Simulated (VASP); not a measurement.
Here is the system:

```xyz
3
Lattice="0.0000 2.1585 2.1585 2.1585 0.0000 2.1585 2.1585 2.1585 0.0000" Properties=species:S:1:pos:R:3 pbc="T T T"
Be     1.0793     1.0793     1.0793
Be     3.2378     3.2378     3.2378
C      4.3171     2.1585     2.1585
```

Level of theory: PBEsol GGA, VASP's PBE PAW potentials (set 64) (plane waves; VASP 6.6.1). Numerical set-up: 600 eV cut-off, 8×8×8 Γ-centred mesh, Gaussian smearing of 0.050 eV, potentials Be C.

Each row applies one change to this cell, which was relaxed at other settings and keeps the small stress of the first row; at a fixed cut-off the stress holds a Pulay part, so it need not integrate to ΔE exactly. Stress is in GPa, positive when the cell is compressed; gaps are those on the k-mesh, and 0.00 means metallic.

```tsv
change	ΔE (meV/atom)	σxx	σyy	σzz	largest shear component, with its sign (GPa)	gap (eV)
none	0.0	-0.34	-0.34	-0.34	0.00	1.06
biaxial strain of +1.5 % in the xy plane	5.7	-8.75	-8.75	-0.80	0.00	0.84
uniaxial strain of +3.0 % along y	10.7	-0.69	-16.68	-0.69	0.00	0.84
uniaxial strain of -2.0 % along x	4.8	11.65	0.12	0.12	0.00	0.77
uniaxial strain of -4.0 % along x	20.0	24.62	0.78	0.78	0.00	0.48
isotropic strain of -4.0 %	67.2	30.61	30.61	30.61	0.00	1.11
```

Failed runs are left out, and for metals the shear rows, which the mesh's noise covers.

The compound is Be2C in the antifluorite structure.
